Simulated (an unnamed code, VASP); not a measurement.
# Al2SeS (Al2SSe monolayer) in two plane-wave programs, part 2 of 2

One calculation is typed for both programs; each brings its own data sets. How far apart do they land? The cell is taken from a series of runs on this material, whose earlier steps may have relaxed, scaled, displaced or heated it; both programs get it as it stands.

VASP 6.6.1 and the unnamed code.

So far: The starting structure; VASP: single point, PBE, spin-orbit coupling.

**3. The unnamed code: single point, PBE, spin-orbit coupling**

Level of this step: the unnamed code beside VASP: Kohn-Sham DFT, plane waves, PBE, spin-orbit coupling (unnamed code).

The unnamed code runs on its fully relativistic PAW (standard-fr) files.

The same cell, functional, mesh and smearing now go to the unnamed code, which takes its cutoff from its data sets.

input.yaml reads:

```yaml
crystal:
  lattice:
    - [3.6399343784, 0.0, 0.0]
    - [-1.8199671892, 3.1522756398, 0.0]
    - [0.0, 0.0, 22.8184726225]
  atoms:
    - { symbol: Se, position: [0.3333333333, 0.6666666667, 0.3944172841] }
    - { symbol: Al, position: [0.0, 0.0, 0.4477954013] }
    - { symbol: Al, position: [0.0, 0.0, 0.5604359182] }
    - { symbol: S, position: [0.3333333333, 0.6666666667, 0.6055827159] }
kpoints:
  mp_grid: { grid: [12, 12, 1] }
  band_path: { path: [[0, 0, 0], [0.12, 0, 0]], npoints: 24 }
hamiltonian:
  xc: pbe
  pseudopotentials: { kind: paw_fr }
magnetization:
  noncollinear: true
  spin_orbit: true
scf:
  occupations: { method: fermi_dirac, width: 0.05 }
  convergence: { dr2_threshold: 1.0e-09 }
efield:
  axis: 3
  dipole_correction: true
  ramp_position: 0.97
  ramp_width: 0.06
  amplitude: 0
output:
  write_potential: true
  write_density: true
  volumetric_format: npy
```

Launch:

```
dft run input.yaml --threads 4 --pin off --max-ram 6144MiB --backend cpu --events-out ev --progress --plain --runs-dir out
```

Numbers of over 12 decimals in the logs are rounded to 6 here.

Output:

```text
Engine: dft, x86_64-unknown-linux-gnu
Pseudopotentials: kind: paw_fr
Pseudopotential: Se, paw_fr, valence charge 16, recommended cutoff 420 eV (normal), Se.paw#standard-fr
Pseudopotential: Al, paw_fr, valence charge 3, recommended cutoff 420 eV (normal), Al.paw#standard-fr
Pseudopotential: S, paw_fr, valence charge 6, recommended cutoff 420 eV (normal), S.paw#standard-fr
Functional definition: PBE
  parameter kappa = 0.804
  parameter beta = 0.066725
  exchange = pbe_x(kappa = kappa, mu = beta*pi^2/3)
  correlation = pbe_c(beta = beta)
non-collinear run that drives no moment, with spin-orbit: no starting moment large enough to seed its density (crystal.atoms[].spin), no starting occupations that ask for one, no magnetisation constraint and no magnetic field, so the semilocal B_xc is pinned to zero
Crystal: 4 atoms, lattice volume = 261.821 Å³
Basis set: ecut = 420 eV, 5021 PW (Γ)
Bands: 36, of which v1, the nominal top of the filled ones, is band 28 counted from 1 (27 counted from 0)
Symmetry: 6 space group operations + 6 with time reversal
Space group: P3m1 (ITA 156), of the structure as read, at distance tolerance 6.4e-5 Å
k-points: 19 of 144 (time reversal used)
Projection manifold: j_resolved (fully-relativistic pseudo-atomic orbitals)
Non-local potential: Se, projectors of the file, l = 0: 2, l = 1: 4, l = 2: 6, l = 3: 2
Non-local potential: Al, projectors of the file, l = 0: 2, l = 1: 4, l = 2: 2
Non-local potential: S, projectors of the file, l = 0: 2, l = 1: 4, l = 2: 4
PAW form: soft (Blöchl's): semilocal exchange-correlation on the pseudo side does not see the compensation charge
PAW one-centre angular grid: Se, 590 points (default); XC on 96 Gauss nodes
PAW one-centre angular grid: Al, 110 points (default); XC on 64 Gauss nodes
PAW one-centre angular grid: S, 110 points (default); XC on 64 Gauss nodes
Initial density: superposition of atomic densities (neutral atoms: chi_scale 0, normalization atom)
Initial wavefunctions: pseudopotential atomic-orbital guess
Functional: x = pbe(κ = 0.804, μ = 0.219515), c = pbe(β = 0.066725)
SCF iter   1: F=—  HF=-7449.896080 eV  |F-HF|=—  |Δ(HF+E_count)|=         —  Δρ=2.24e-2  dr2=1.70e0  dr2_m=0.00e0 (ungated)  ethr=3.10e-3  |M|=0.00e0 ∫|m|=0.00e0 μB  |m|>n=0.0e0 m-floor=0.0e0 τ_xc=0.0e0  β_m=0.30  p=-0.000 e·Å  D=-1.74e-6 V/Å  ΔV_dip=0.00 eV  dr2_dipole=4.41e-4  V_vac-E_F(+/−)=6.01/6.01 eV  ⟨swp⟩=11.6  Hψ=4446  notcnv=0  defer=5
efield: sawtooth ramp at fractional position 0.9700 (set: `efield.ramp_position`, or a place that a band, a saddle search or an elastic batch's reference lends), width 0.0600; the density the first Hamiltonian is built on has a dipole p = -0.000 e·Å; the dipole correction subtracts the counter field D = -1.74e-6 V/Å, which shifts the + side's vacuum level by +0.00 eV against the − side's; the planar-averaged density in the ramp window peaks in size at 6.4e-6 e/Å³
preconditioner: auto → none  [insulator: Δε(μ)=2.256 eV  Ē_g=9.436 eV  σ=0.050 eV  W_gap=1.00  n_scr=12 (ndim 8)  ℏωp=9.7 eV  f_vac=0.613  D(μ)=0.00/eV (n_scr^D=0)  ε∞_Penn≈2.1]
SCF iter   2: F=—  HF=-7449.555421 eV  |F-HF|=—  |Δ(HF+E_count)|=   3.41e-1  Δρ=1.35e-2  dr2=4.97e-1  dr2_m=0.00e0 (ungated)  ethr=3.10e-3  |M|=0.00e0 ∫|m|=0.00e0 μB  |m|>n=0.0e0 m-floor=0.0e0 τ_xc=0.0e0  β_m=0.45  p=-0.011 e·Å  D=-7.40e-3 V/Å  ΔV_dip=0.17 eV  dr2_dipole=6.37e-4  V_vac-E_F(+/−)=5.66/5.49 eV  ⟨swp⟩=2.0  Hψ=1148  notcnv=0  defer=56
SCF iter   3: F=—  HF=-7449.491276 eV  |F-HF|=—  |Δ(HF+E_count)|=   6.41e-2  Δρ=4.79e-3  dr2=1.75e-1  dr2_m=0.00e0 (ungated)  ethr=1.78e-3  |M|=0.00e0 ∫|m|=0.00e0 μB  |m|>n=0.0e0 m-floor=0.0e0 τ_xc=0.0e0  β_m=0.41  p=0.029 e·Å  D=2.03e-2 V/Å  ΔV_dip=-0.46 eV  dr2_dipole=1.45e-2  V_vac-E_F(+/−)=4.51/4.97 eV  ⟨swp⟩=3.2  Hψ=1052  notcnv=0  defer=56
SCF iter   4: F=—  HF=-7449.464951 eV  |F-HF|=—  |Δ(HF+E_count)|=   2.63e-2  Δρ=2.72e-3  dr2=3.66e-2  dr2_m=0.00e0 (ungated)  ethr=6.26e-4  |M|=0.00e0 ∫|m|=0.00e0 μB  |m|>n=0.0e0 m-floor=0.0e0 τ_xc=0.0e0  β_m=0.40  p=-0.028 e·Å  D=-1.93e-2 V/Å  ΔV_dip=0.44 eV  dr2_dipole=8.93e-3  V_vac-E_F(+/−)=5.22/4.78 eV  ⟨swp⟩=3.3  Hψ=1163  notcnv=0  defer=54
SCF iter   5: F=—  HF=-7449.465354 eV  |F-HF|=—  |Δ(HF+E_count)|=   4.03e-4  Δρ=1.54e-3  dr2=3.39e-2  dr2_m=0.00e0 (ungated)  ethr=1.31e-4  |M|=0.00e0 ∫|m|=0.00e0 μB  |m|>n=0.0e0 m-floor=0.0e0 τ_xc=0.0e0  β_m=0.29  p=0.016 e·Å  D=1.10e-2 V/Å  ΔV_dip=-0.25 eV  dr2_dipole=8.08e-3  V_vac-E_F(+/−)=4.92/5.17 eV  ⟨swp⟩=3.6  Hψ=1003  notcnv=0  defer=54
SCF iter   6: F=—  HF=-7449.459619 eV  |F-HF|=—  |Δ(HF+E_count)|=   5.74e-3  Δρ=5.35e-4  dr2=1.32e-3  dr2_m=0.00e0 (ungated)  ethr=1.21e-4  |M|=0.00e0 ∫|m|=0.00e0 μB  |m|>n=0.0e0 m-floor=0.0e0 τ_xc=0.0e0  β_m=0.52  p=-0.002 e·Å  D=-1.24e-3 V/Å  ΔV_dip=0.03 eV  dr2_dipole=2.24e-4  V_vac-E_F(+/−)=4.98/4.95 eV  ⟨swp⟩=2.6  Hψ=942  notcnv=0  defer=54
SCF iter   7: F=—  HF=-7449.459555 eV  |F-HF|=—  |Δ(HF+E_count)|=   6.37e-5  Δρ=9.56e-5  dr2=3.18e-5  dr2_m=0.00e0 (ungated)  ethr=4.71e-6  |M|=0.00e0 ∫|m|=0.00e0 μB  |m|>n=0.0e0 m-floor=0.0e0 τ_xc=0.0e0  β_m=0.57  p=-0.005 e·Å  D=-3.56e-3 V/Å  ΔV_dip=0.08 eV  dr2_dipole=5.42e-6  V_vac-E_F(+/−)=5.00/4.92 eV  ⟨swp⟩=2.1  Hψ=826  notcnv=0  defer=54
SCF iter   8: F=—  HF=-7449.459552 eV  |F-HF|=—  |Δ(HF+E_count)|=   2.38e-6  Δρ=2.61e-5  dr2=1.85e-6  dr2_m=0.00e0 (ungated)  ethr=1.14e-7  |M|=0.00e0 ∫|m|=0.00e0 μB  |m|>n=0.0e0 m-floor=0.0e0 τ_xc=0.0e0  β_m=0.58  p=-0.004 e·Å  D=-3.07e-3 V/Å  ΔV_dip=0.07 eV  dr2_dipole=3.03e-12  V_vac-E_F(+/−)=4.99/4.92 eV  ⟨swp⟩=2.1  Hψ=952  notcnv=0  defer=54
SCF iter   9: F=—  HF=-7449.459562 eV  |F-HF|=—  |Δ(HF+E_count)|=   9.86e-6  Δρ=8.77e-6  dr2=2.35e-7  dr2_m=0.00e0 (ungated)  ethr=6.61e-9  |M|=0.00e0 ∫|m|=0.00e0 μB  |m|>n=0.0e0 m-floor=0.0e0 τ_xc=0.0e0  β_m=0.57  p=-0.004 e·Å  D=-3.11e-3 V/Å  ΔV_dip=0.07 eV  dr2_dipole=9.92e-10  V_vac-E_F(+/−)=4.99/4.92 eV  ⟨swp⟩=2.3  Hψ=1040  notcnv=0  defer=54
SCF iter  10: F=—  HF=-7449.459562 eV  |F-HF|=—  |Δ(HF+E_count)|=   5.05e-8  Δρ=2.34e-6  dr2=1.11e-8  dr2_m=0.00e0 (ungated)  ethr=8.38e-10  |M|=0.00e0 ∫|m|=0.00e0 μB  |m|>n=0.0e0 m-floor=0.0e0 τ_xc=0.0e0  β_m=0.65  p=-0.004 e·Å  D=-3.11e-3 V/Å  ΔV_dip=0.07 eV  dr2_dipole=6.30e-10  V_vac-E_F(+/−)=4.99/4.92 eV  ⟨swp⟩=2.1  Hψ=917  notcnv=0  defer=54
SCF iter  11: F=-7449.459562 eV  HF=-7449.459562 eV  |F-HF|=6.24e-10  |Δ(HF+E_count)|=   8.16e-9  Δρ=4.93e-7  dr2=8.86e-10  dr2_m=0.00e0 (ungated)  ethr=3.57e-12  |M|=0.00e0 ∫|m|=0.00e0 μB  |m|>n=0.0e0 m-floor=0.0e0 τ_xc=0.0e0  p=-0.004 e·Å  D=-3.10e-3 V/Å  ΔV_dip=0.07 eV  dr2_dipole=1.26e-11  V_vac-E_F(+/−)=4.99/4.92 eV  ⟨swp⟩=13.2  Hψ=3406  notcnv=0
SCF 1 converged in 11 iterations: F = -7449.459562 eV  dr2 = 8.86e-10
  greatest PAW one-centre occupation: 0.999 electrons in one spin orbital (limit 2), on the Se atom at site 0 (counted from 0), in its partial waves of l = 2
NSCF: frozen V_eff on 25 k-points
efield: sawtooth ramp at fractional position 0.9700 (kept from the solve that this one continues, or follows in the run), width 0.0600; the density the first Hamiltonian is built on has a dipole p = -0.004 e·Å; the dipole correction subtracts the counter field D = -3.10e-3 V/Å, which shifts the + side's vacuum level by +0.07 eV against the − side's; the planar-averaged density in the ramp window peaks in size at 6.4e-6 e/Å³
WARN: The output density's exchange-correlation potential varies sharply where the density is thin. Do not read a vacuum level from v_tot or v_xc, or from such a field of the output density. On a cell that repeats whose density bears no net charge and no dipole along the vacuum's axis use v_es (v_loc + v_h of the components); under efield.dipole_correction with no amplitude use v_es + v_field, which holds any externa [...]
SCF converged after 11 iterations
Magnetization: |M| = 0.0000 μB,  M = (+0.0000, +0.0000, +0.0000) μB
Absolute magnetization: 0.0000 μB (∫|m|)
  site 0: m = (+0.0000, +0.0000, +0.0000) μB, |m| = 0.0000 μB  (R = 1.00 Å)
  site 1: m = (+0.0000, +0.0000, +0.0000) μB, |m| = 0.0000 μB  (R = 1.00 Å)
  site 2: m = (+0.0000, +0.0000, +0.0000) μB, |m| = 0.0000 μB  (R = 0.97 Å)
  site 3: m = (+0.0000, +0.0000, +0.0000) μB, |m| = 0.0000 μB  (R = 0.97 Å)
Free energy (F): -7449.459562 eV
Harris-Foulkes:  -7449.459562 eV  (|F-HF|=6.24e-10)
Internal energy: -7449.459562 eV  (E = F + TS)
E sigma→0 (E₀):  -7449.459562 eV
Fermi energy:    -1.161387 eV
Dipole field:    D = -0.003104 V/Å  (p = -0.004491 e·Å, saw-weighted, corrected)
Work function:   Φ+ = 4.9945 eV   Φ− = 4.9237 eV
Levels:          The Fermi level and band energies are counted from a zero that moves with the ramp; work functions are not
--- Per-component energies (eV) ---
  E_band       = -614.699811
  E_kinetic    = 271.315651
  E_local      = -14322.503777  (includes V_loc(G=0)·N_el)
  E_nonlocal   = -546.600844
  E_hartree    = 7009.609118
  E_xc         = -280.625744
  E_vxc        = -243.216273  (∫ρ·V_xc dr)
  E_paw        = -3446.451603  (= ΣΔE_a)
  E_vpaw       = 207.161622  (= ΣTr[D̂ρ^β])
  E_aug_tail   = -0.000586  (compensation charges beyond the density's cutoff)
  E_efield     = 0.000007  (sawtooth field / dipole correction)
  E_vefield    = -0.073011  (∫n·V_field dr)
  E_ewald      = 3865.798215
  E_smearing   = -0.000000  (= −TS)
  E_closure    = 0.000000  (closes the sum)
  Σ components = -7449.459562   (vs F -7449.459562, Δ=0.00e0)
--- Band table (eV; the first three rows and the last of 19) ---
  k-point 0: bands = [... 24 lower, -2.3941, -2.3941, -2.3179, -2.3179, 0.9781, 0.9781, 1.9291, 1.9291, ... 4 higher]
  k-point 1: bands = [... 24 lower, -2.5858, -2.5266, -2.3378, -2.3185, 1.3431, 1.3558, 2.2996, 2.3180, ... 4 higher]
  k-point 2: bands = [... 24 lower, -2.8551, -2.8314, -2.2749, -2.2482, 1.6835, 1.6869, 2.0496, 2.0590, ... 4 higher]
  k-point 18: bands = [... 24 lower, -3.7446, -3.7353, -3.0514, -3.0178, -0.1486, -0.1145, 2.1330, 2.1429, ... 4 higher]
```

Wall time 17 s (4 threads of Intel Xeon Platinum 8375C at 2.90GHz (Ice Lake), shared host); peak memory 1.4 GiB.

In the SCF lines HF is the Harris–Foulkes energy and dr2 the Hartree energy of the density residual, in eV; the loop may stop once dr2 is under the threshold and the program's other checks hold. Hψ counts applications of the Hamiltonian.

**4. Side by side**

Known differences besides the potentials themselves: spin-orbit coupling enters by fully relativistic files in the unnamed code and inside the spheres in VASP; the data sets hold 28 valence electrons in the unnamed code (on its fully relativistic PAW (standard-fr) files) and 18 in VASP; the cutoff is 420 eV in the unnamed code and 400 eV in VASP. Total energies have different zeros and are not compared.

Compared:

```csv
quantity,unnamed code,VASP,difference
gap on the k mesh (eV),2.045,2.053,-0.008
```

A gap on the mesh is an upper bound, since the band edges may lie between its points. Where the cell holds vacuum, a pressure given here is an average over it and none of the material.

**5. Summary of results**

| Quantity | Value |
| --- | --- |
| difference in gap on the k mesh (single point, PBE, spin-orbit coupling) | -0.0077 eV |

The difference in gap on the k mesh is -0.0077 eV (single point, PBE, spin-orbit coupling), within the 0.08 eV picked in this series as the mark of a large difference. The data sets hold unlike numbers of valence electrons (28 in the unnamed code and 18 in VASP), so part of the differences may come from the potentials. How closely two codes agree says nothing of how well the functional describes the real material.

[Lines on the potential files, build, host, timing and source positions are cut from VASP's logs without a mark.]

[Logs are printed without paths, hosts, clocks, repeated set-up lines and the standing remarks that a program may print on its own settings, such as how far it seeks lower states.]

[Hosts, paths, dates, database ids (printed as entryN), source tags and the programs' standing remarks are cut or masked in the printed files.]

[VASP runs that did not converge can be left out without a line of their own.]
